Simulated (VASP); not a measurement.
Computed with PBEsol GGA, VASP's PBE PAW potentials (set 64) (plane waves; VASP 6.6.1).

A VASP calculation is set up with these files.

### POSCAR
```
MnF2
1
    4.6878039953     0.0000000000     0.0000000000
    0.0000000000     4.6878039953     0.0000000000
    0.0000000000     0.0000000000     3.2153952719
Mn F
2 4
Direct
  0.0000000000   0.0000000000   0.0000000000
  0.5000000000   0.5000000000   0.5000000000
  0.3021783313   0.3021783313   0.0000000000
  0.8021783313   0.1978216687   0.5000000000
  0.1978216687   0.8021783313   0.5000000000
  0.6978216687   0.6978216687   0.0000000000
```

### KPOINTS
```
K-points
0
G
  5 5 7
0 0 0
```

**INCAR**
```
SYSTEM = MnF2
PREC = Accurate; ENCUT = 620; LREAL = .FALSE.
LASPH = .TRUE.
EDIFF = 1E-6; NELM = 100; ALGO = Normal
LMAXMIX = 4
ISMEAR = 0; SIGMA = 0.05
GGA = PS
MAGMOM = 4.5 -4.5 -0.0 2*0.0 -0.0
ISPIN = 2
IBRION = 2; NSW = 40; ISIF = 3
EDIFFG = -0.02; PSTRESS = 200
LWAVE = .FALSE.; LCHARG = .FALSE.; LORBIT = 10
```

POTCAR, in this order: Mn_pv F (PBE.64 set). Program: vasp_std.

Energy and stress use the plane-wave basis of the starting cell.

Problem. What does the run give for the energy per atom (σ→0), cell moment, volume per atom?

Solution. 
```
Property                        Value
---------------------  --------------
energy per atom (σ→0)  -6.693 eV/atom
cell moment                   0.00 μB
volume per atom        11.05 Å^3/atom
```

OSZICAR:
```
...
DAV:   1    -0.401631563098E+02    0.13290E-01   -0.49237E-01  3184   0.557E+00    0.549E-01
DAV:   2    -0.401601658358E+02    0.29905E-02   -0.16441E-02  3184   0.108E+00    0.333E-01
DAV:   3    -0.401597770337E+02    0.38880E-03   -0.13857E-03  3592   0.309E-01    0.160E-01
DAV:   4    -0.401596054659E+02    0.17157E-03   -0.13922E-04  3824   0.895E-02    0.761E-02
DAV:   5    -0.401595687182E+02    0.36748E-04   -0.77898E-05  3616   0.742E-02    0.267E-02
DAV:   6    -0.401595699206E+02   -0.12025E-05   -0.89007E-06  3448   0.245E-02    0.115E-02
DAV:   7    -0.401595702463E+02   -0.32564E-06   -0.43937E-07  1600   0.661E-03
  11 F= -.31886486E+02 E0= -.31886486E+02  d E =-.842014E-03  mag=    -0.0000
```

The compound is MnF2 in the rutile structure. This run relaxes it under an external pressure of 20 GPa, where rutile is only a hypothetical phase: real MnF2 turns to denser structures at lower pressure. F and E0 in the last line of OSZICAR therefore include the pressure–volume term (they are enthalpies), while the energy per atom above leaves it out. Symmetry was kept, so distortions that lower it aren't found.
